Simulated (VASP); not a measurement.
VASP runs on MnSb (NiAs type) share one base input (PBE GGA, plane waves, VASP's PBE PAW potentials (set 64)) and change the settings named in each case.

### POSCAR
```
MnSb
1
    2.1063000000    -3.6482190000     0.0000000000
    2.1063000000     3.6482190000     0.0000000000
    0.0000000000     0.0000000000     5.9058000000
Mn Sb
2 2
Direct
  0.0000000000   0.0000000000   0.5000000000
  0.0000000000   0.0000000000   0.0000000000
  0.3333330000   0.6666670000   0.2500000000
  0.6666670000   0.3333330000   0.7500000000
```

KPOINTS:
```
Automatic mesh
0
Gamma
8 8 5
0 0 0
```

### INCAR
```
SYSTEM = MnSb
PREC = Accurate; ENCUT = 400; LREAL = .FALSE.
LASPH = .TRUE.
EDIFF = 1E-6; NELM = 100; ALGO = Normal
LMAXMIX = 4
ISMEAR = 1; SIGMA = 0.1
GGA = PE
MAGMOM = 2*3.6 2*0.0
ISPIN = 2
ISIF = 2
LWAVE = .FALSE.; LCHARG = .FALSE.; LORBIT = 10
```

POTCAR, in this order: Mn_pv Sb (PBE.64 set). Program: vasp_std.

```csv
change,E(σ→0) (eV/atom),pressure (GPa),moment (μB),−TS (eV)
base run,-6.5485,-5.37,7.08,-0.0004
"ISPIN = 1, the spin start removed",-5.9409,-18.45,-,-0.0051
MAGMOM = 0 0 0 0,-5.9409,-18.53,0.00,-0.0051
MAGMOM = 0.72 0.72 0.0 0.0,-6.5485,-5.41,7.08,-0.0004
MAGMOM = 5.6 5.6 0.0 0.0,-6.5485,-5.42,7.08,-0.0004
MAGMOM = 3.6 -3.6 0.0 0.0,-6.4867,-6.19,0.00,-0.0006
NUPDOWN = 0,-5.9409,-18.53,0.00,-0.0051
NUPDOWN = 1,-6.0027,-16.07,1.00,0.0031
NUPDOWN = 2,[?],[?],2.00,-0.0037
NUPDOWN = 5,-6.4037,-11.80,5.00,-0.0011
NUPDOWN = 7,-6.5481,-5.64,7.00,0.0000
```

Q: What belongs in the gaps?

A: 
- NUPDOWN = 2, E(σ→0) (eV/atom): -6.0727
- NUPDOWN = 2, pressure (GPa): -15.94

The NUPDOWN runs start from parallel Mn moments. They need not reach the lowest state of their total moment: at zero, the antiparallel order lies lower.

Unless said otherwise, spin-orbit coupling is left out, though it shifts the bands of the heavy elements here. The base run's pressure lies -0.36 GPa from that at 750 eV (Pulay error).

Left out are runs that ran out of time, are held back, or changed the cell or the kind of run, fixed moments of cells without a moment, rows past the twelfth, gaps on odd meshes, pressures of charged cells and columns that move by less than the noise.

The compound is MnSb in the NiAs type structure. The cell was not relaxed at this level.
